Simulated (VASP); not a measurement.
# Ba2TeSe (CuAu-ordered zincblende type (invented)) (P-4m2) in VASP: single point with RPBE

Aim: the single point of Ba2TeSe (CuAu-ordered zincblende type (invented)) with RPBE.

All numbers are computed with VASP 6.6.1; they aren't measurements. Logs are shortened: lines on timing, memory, paths and dates and some standing lists are left out, and cuts for length are marked.

### Step 1. The cell of the first run

Symmetry: P-4m2, No. 115, tetragonal system. Conventional cell: a = 5.352 Å, b = 5.352 Å, c = 7.561 Å, α = 90.00°, β = 90.00°, γ = 90.00°. Within 4.2 Å of Se (site symmetry -4m2) lie 4 Ba at 3.19 Å. Within 4.4 Å of Te (site symmetry -4m2) lie 4 Ba at 3.37 Å. Within 4.2 Å of Ba (site symmetry 2mm) lie 2 Se at 3.19 Å and 2 Te at 3.37 Å.

### Step 2. Single point, RPBE

File INCAR:

```
ALGO = Normal
EDIFF = 1E-6
ENCUT = 520
GGA = RP
ISIF = 2
ISMEAR = 0
LASPH = True
LCHARG = False
LREAL = False
LWAVE = False
NBANDS = 24
NELM = 80
PREC = Accurate
SIGMA = 0.01
```

File KPOINTS:

```
k-points
0
Gamma
  6 6 4
```

File POSCAR:

```
Ba2TeSe
1.0
    5.3522940511      0.0000000000      0.0000000000
    0.0000000000      5.3522940511      0.0000000000
    0.0000000000      0.0000000000      7.5608990633
Se Te Ba
1 1 2
Direct
    0.0000000000      0.0000000000      0.0000000000
    0.5000000000      0.5000000000      0.5000000000
    0.0000000000      0.5000000000      0.2295027462
    0.5000000000      0.0000000000      0.7704972538
```

Potentials or basis: VASP PAW PBE potentials, release 64 (Se, Te, Ba_sv).

On the command line:

```console
$ cat potpaw_PBE.64/Se/POTCAR potpaw_PBE.64/Te/POTCAR potpaw_PBE.64/Ba_sv/POTCAR > POTCAR
$ mpirun -np 1 vasp_std > vasp.out
```

OUTCAR:

```text
EDIFF = 1E-6
   ENCUT = 520
   GGA = RP
   ISIF = 2
   ISMEAR = 0
   LASPH = True
   LREAL = False
   NELM = 80
   PREC = Accurate

 ion  position               nearest neighbor table
   1  0.000  0.000  0.000-   3 3.19   4 3.19   3 3.19   4 3.19
   2  0.500  0.500  0.500-   3 3.37   4 3.37   4 3.37   3 3.37
   3  0.000  0.500  0.230-   1 3.19   1 3.19   2 3.37   2 3.37
   4  0.500  0.000  0.770-   1 3.19   1 3.19   2 3.37   2 3.37

  LATTYP: Found a simple tetragonal cell.
 ALAT       =     5.3522940511
 C/A-ratio  =     1.4126464262

  Lattice vectors:

 A1 = (   5.3522940511,   0.0000000000,   0.0000000000)
 A2 = (   0.0000000000,   5.3522940511,   0.0000000000)
 A3 = (   0.0000000000,   0.0000000000,   7.5608990633)

Analysis of symmetry for initial positions (statically):
=====================================================================
 Subroutine PRICEL returns:
 Original cell was already a primitive cell.

 Routine SETGRP: Setting up the symmetry group for a
 simple tetragonal supercell.

 Subroutine GETGRP returns: Found  8 space group operations
 (whereof  8 operations were pure point group operations)
 out of a pool of 16 trial point group operations.

The static configuration has the point symmetry D_2d.

Analysis of symmetry for dynamics (positions and initial velocities):
=====================================================================
 Subroutine PRICEL returns:
 Original cell was already a primitive cell.

 Routine SETGRP: Setting up the symmetry group for a
 simple tetragonal supercell.

 Subroutine GETGRP returns: Found  8 space group operations
 (whereof  8 operations were pure point group operations)
 out of a pool of 16 trial point group operations.

The dynamic configuration has the point symmetry D_2d.

 Subroutine INISYM returns: Found  8 space group operations
 (whereof  8 operations are pure point group operations),
 and found     1 'primitive' translations

----------------------------------------------------------------------------------------

                                     Primitive cell

  volume of cell :     216.5975

  direct lattice vectors                    reciprocal lattice vectors
     5.352294051  0.000000000  0.000000000     0.186835774  0.000000000  0.000000000
     0.000000000  5.352294051  0.000000000     0.000000000  0.186835774  0.000000000
     0.000000000  0.000000000  7.560899063     0.000000000  0.000000000  0.132259403

  length of vectors
     5.352294051  5.352294051  7.560899063     0.186835774  0.186835774  0.132259403

  position of ions in fractional coordinates (direct lattice)
     0.000000000  0.000000000  0.000000000
     0.500000000  0.500000000  0.500000000
     0.000000000  0.500000000  0.229502746
     0.500000000  0.000000000  0.770497254

  ion indices of the primitive-cell ions
   primitive index   ion index
                 1           1
                 2           2
                 3           3
                 4           4

----------------------------------------------------------------------------------------

 KPOINTS: k-points

Automatic generation of k-mesh.
 Grid dimensions read from file:
 generate k-points for:    6    6    4

 Generating k-lattice:

  Cartesian coordinates                     Fractional coordinates (reciprocal lattice)
     0.031139296  0.000000000  0.000000000     0.166666667  0.000000000  0.000000000
     0.000000000  0.031139296  0.000000000     0.000000000  0.166666667  0.000000000
     0.000000000  0.000000000  0.033064851     0.000000000  0.000000000  0.250000000

  Length of vectors
     0.031139296  0.031139296  0.033064851

  Shift w.r.t. Gamma in fractional coordinates (k-lattice)
     0.000000000  0.000000000  0.000000000

 Subroutine IBZKPT returns following result:
 ===========================================

 Found     30 irreducible k-points:

 Following reciprocal coordinates:
            Coordinates               Weight
  0.000000  0.000000  0.000000      1.000000
  0.166667  0.000000  0.000000      4.000000
  0.333333  0.000000  0.000000      4.000000
  0.500000  0.000000  0.000000      2.000000
  0.166667  0.166667  0.000000      4.000000
  0.333333  0.166667  0.000000      8.000000
[... 16 lines left out ...]
  0.333333  0.000000  0.500000      4.000000
  0.500000  0.000000  0.500000      2.000000
 [... further k-points ...]
   k-points           NKPTS =     30   k-points in BZ     NKDIM =     30   number of bands    NBANDS=     24
   number of dos      NEDOS =    301   number of ions     NIONS =      4
   total plane-waves  NPLWV =  89600
   dimension x,y,z NGX =    40 NGY =   40 NGZ =   56
   dimension x,y,z NGXF=    80 NGYF=   80 NGZF=  112
   ions per type =               1   1   2
   NGX,Y,Z   is equivalent  to a cutoff of  12.42, 12.42, 12.31 a.u.
   NGXF,Y,Z  is equivalent  to a cutoff of  24.85, 24.85, 24.63 a.u.
 SYSTEM =  unknown system
   PREC   = accura    normal or accurate (medium, high low for compatibility)
   ISTART =      0    job   : 0-new  1-cont  2-samecut
   ICHARG =      2    charge: 1-file 2-atom 10-const
   ISPIN  =      1    spin polarized calculation?
   LNONCOLLINEAR =      F non collinear calculations
   LSORBIT =      F    spin-orbit coupling
   LASPH  =      T    aspherical Exc in radial PAW
   ENCUT  =  520.0 eV  38.22 Ry    6.18 a.u.   9.95  9.95 14.06*2*pi/ulx,y,z
   NELM   =     80;   NELMIN=  2; NELMDL= -5     # of ELM steps
   EDIFF  = 0.1E-05   stopping-criterion for ELM
   LREAL  =      F    real-space projection
[... 7 lines left out ...]
   TEBEG  =    0.0;   TEEND  =   0.0 temperature during run
   PSTRESS=    0.0 pullay stress
   NELECT =      32.0000    total number of electrons
   NUPDOWN=      -1.0000    fix difference up-down
   EMIN   =  10.00;   EMAX   =-10.00  energy-range for DOS
   EFERMI =   0.00;   METHOD = LEGACY
   ISMEAR =     0;   SIGMA  =   0.01  broadening in eV -4-tet -1-fermi 0-gaus
   EFERMI_NEDOS =   21; number of points for ismear=-14 and -15
   IALGO  =     38    algorithm
   IMIX   =      4    mixing-type and parameters
     AMIX     =   0.40;   BMIX     =  1.00
     AMIX_MAG =   1.60;   BMIX_MAG =  1.00
  volume/ion in A,a.u.               =      54.15       365.42
  Fermi-wavevector in a.u.,A,eV,Ry     =   0.865447  1.635457 10.190738  0.748998
  Thomas-Fermi vector in A             =   1.983691
   LORBIT       =      0    0 simple, 1 ext, 2 COOP (PROOUT), +10 PAW based schemes
   GGA     = RP    functional components
   LHFCALC =     F    Hartree Fock is set to
   AEXX    =    0.0000 exact exchange contribution
   IVDW    =     0    specifies the selected vdW correction
   LEPSILON=     F    determine dielectric tensor
   LRPA    =     F    only Hartree local field effects (RPA)
 non-spin polarized calculation
 Gauss-broadening in eV      SIGMA  =   0.01
  energy-cutoff  :      520.00
  volume of cell :      216.60
 maximum number of plane-waves:      5872
 NGX is ok and might be reduce to    40
   NGX = 19   NGY = 19   NGZ = 29

 number of electron      31.9999998 magnetization

 Free energy of the ion-electron system (eV)
  ---------------------------------------------------
  ext. energy  EPLUGINS =         0.00000000
  ---------------------------------------------------
  free energy    TOTEN  =       -16.21148941 eV

  energy without entropy =      -16.21148941  energy(sigma->0) =      -16.21148941

 E-fermi :   0.0820     XC(G=0):  -6.5794

 val. band max:        0.0220710401   @ k =   0.0000   0.0000   0.0000
 cond. band min:       2.6535968163   @ k =   0.0000   0.0000   0.0000
 fundamental gap:      2.6315257761
 Fermi energy:         0.0819971821

 k-point     1 :       0.0000    0.0000    0.0000
  band No.  band energies     occupation
      1     -26.7597      2.00000
      2     -26.7516      2.00000
      3     -12.3019      2.00000
      4     -12.0274      2.00000
      5     -12.0274      2.00000
      6     -11.9639      2.00000
[... 16 lines left out ...]
     23       5.2767      0.00000
     24       5.3902      0.00000

 k-point     2 :       0.1667    0.0000    0.0000
  band No.  band energies     occupation
      1     -26.7587      2.00000
      2     -26.7517      2.00000
      3     -12.3015      2.00000
      4     -12.0463      2.00000
      5     -12.0242      2.00000
      6     -11.9950      2.00000
[... 16 lines left out ...]
     23       5.6284      0.00000
     24       5.7466      0.00000

 k-point     3 :       0.3333    0.0000    0.0000
  band No.  band energies     occupation
      1     -26.7563      2.00000
      2     -26.7523      2.00000
      3     -12.3077      2.00000
      4     -12.1098      2.00000
      5     -12.0376      2.00000
      6     -12.0174      2.00000
[... 16 lines left out ...]
     23       5.4917      0.00000
     24       5.8713      0.00000

 k-point     4 :       0.5000    0.0000    0.0000
  band No.  band energies     occupation
      1     -26.7540      2.00000
      2     -26.7537      2.00000
      3     -12.3152      2.00000
      4     -12.1489      2.00000
      5     -12.0386      2.00000
      6     -12.0137      2.00000
[... 16 lines left out ...]
     23       5.4340      0.00000
     24       5.6784      0.00000

 k-point     5 :       0.1667    0.1667    0.0000
  band No.  band energies     occupation
      1     -26.7578      2.00000
      2     -26.7517      2.00000
      3     -12.3055      2.00000
      4     -12.0640      2.00000
      5     -12.0314      2.00000
      6     -12.0135      2.00000
[... 16 lines left out ...]
     23       5.4523      0.00000
     24       6.0876      0.00000

 k-point     6 :       0.3333    0.1667    0.0000
  band No.  band energies     occupation
      1     -26.7556      2.00000
      2     -26.7521      2.00000
      3     -12.3225      2.00000
      4     -12.1295      2.00000
      5     -12.0375      2.00000
      6     -12.0238      2.00000
[... 16 lines left out ...]
     23       5.5364      0.00000
     24       5.7014      0.00000
[... 379 lines left out ...]
 k-point    21 :       0.0000    0.0000    0.5000
  band No.  band energies     occupation
      1     -26.7575      2.00000
      2     -26.7538      2.00000
      3     -12.2148      2.00000
      4     -12.0776      2.00000
      5     -12.0197      2.00000
      6     -12.0197      2.00000
[... 16 lines left out ...]
     23       5.6702      0.00000
     24       5.8386      0.00000

 k-point    22 :       0.1667    0.0000    0.5000
  band No.  band energies     occupation
      1     -26.7569      2.00000
      2     -26.7536      2.00000
      3     -12.2412      2.00000
      4     -12.1118      2.00000
      5     -12.0182      2.00000
      6     -12.0068      2.00000
[... 16 lines left out ...]
     23       5.3061      0.00000
     24       5.7144      0.00000

 k-point    23 :       0.3333    0.0000    0.5000
  band No.  band energies     occupation
      1     -26.7553      2.00000
      2     -26.7533      2.00000
      3     -12.3014      2.00000
      4     -12.1654      2.00000
      5     -12.0152      2.00000
      6     -11.9967      2.00000
[... 16 lines left out ...]
     23       4.9419      0.00000
     24       5.4101      0.00000

 k-point    24 :       0.5000    0.0000    0.5000
  band No.  band energies     occupation
      1     -26.7540      2.00000
      2     -26.7537      2.00000
      3     -12.3333      2.00000
      4     -12.1895      2.00000
      5     -12.0136      2.00000
      6     -11.9945      2.00000
[... 16 lines left out ...]
     23       4.9153      0.00000
     24       5.1037      0.00000

 [... further k-points ...]
[... 5 lines left out ...]
  --------------------------------------------------------------------------------------
  -------------------------------------------------------------------------------------
  Total        1.4964140      1.4964140      1.4857092      0.0000000      0.0000000     -0.0000000
  in kB       11.0690152     11.0690152     10.9898310      0.0000000      0.0000000     -0.0000000
  external PRESSURE =      11.0426205 kB  Pullay stress =       0.0000000 kB

 VOLUME and BASIS-vectors are now :
 -----------------------------------------------------------------------------
  energy-cutoff  :      520.00
  volume of cell :      216.60
      direct lattice vectors                 reciprocal lattice vectors
     5.352294051  0.000000000  0.000000000     0.186835774  0.000000000  0.000000000
     0.000000000  5.352294051  0.000000000     0.000000000  0.186835774  0.000000000
     0.000000000  0.000000000  7.560899063     0.000000000  0.000000000  0.132259403

 POSITION                                       TOTAL-FORCE (eV/Angst)
 -----------------------------------------------------------------------------------
      0.00000      0.00000      0.00000         0.000000      0.000000      0.000000
      2.67615      2.67615      3.78045        -0.000000     -0.000000      0.000000
      0.00000      2.67615      1.73525        -0.000000      0.000000      0.017131
      2.67615      0.00000      5.82565        -0.000000      0.000000     -0.017131
 -----------------------------------------------------------------------------------
    total drift:                                0.000000      0.000000     -0.000000

  FREE ENERGIE OF THE ION-ELECTRON SYSTEM (eV)
  ---------------------------------------------------
  free  energy   TOTEN  =       -16.2114894133 eV

  energy  without entropy=      -16.2114894133  energy(sigma->0) =      -16.21148941
```

Run time: 3.5 min. Hardware: 1 thread of AMD EPYC 7R43 (Zen 3), shared host; peak memory 0.34 GiB.

What came out:

```
Free energy            : -16.2115 eV
Pressure               : 1.1 GPa
Largest force          : 0.017 eV/Å
Band gap on the k mesh : 2.63 eV
```

Forces in eV/Å, atoms in the order of the input:
```
Se   0.000  0.000  0.000
Te   0.000  0.000  0.000
Ba   0.000  0.000  0.017
Ba   0.000  0.000 -0.017
```

Levels at points of the mesh, in eV from the valence-band top:
```
           k point  band 13  band 14  band 15  band 16  band 17  band 18  band 19  band 20
(0.00, 0.00, 0.00)    -0.63    -0.56     0.00     0.00     2.63     3.23     4.16     4.37
(0.50, 0.00, 0.00)    -0.56    -0.50    -0.42    -0.11     3.62     3.87     4.07     4.24
(0.50, 0.50, 0.00)    -0.10    -0.07    -0.07    -0.07     3.07     3.27     4.18     4.18
(0.00, 0.00, 0.50)    -0.53    -0.53    -0.15    -0.15     3.31     3.64     4.24     4.37
(0.50, 0.00, 0.50)    -0.58    -0.36    -0.36    -0.15     3.94     4.39     4.42     4.53
(0.50, 0.50, 0.50)    -0.44    -0.44    -0.09    -0.05     3.04     3.26     3.91     3.91
```

Caveat: the PAW data sets were made with another functional, which shifts forces and pressure a little; spin-orbit coupling is left out, which moves the levels of the heavy elements.
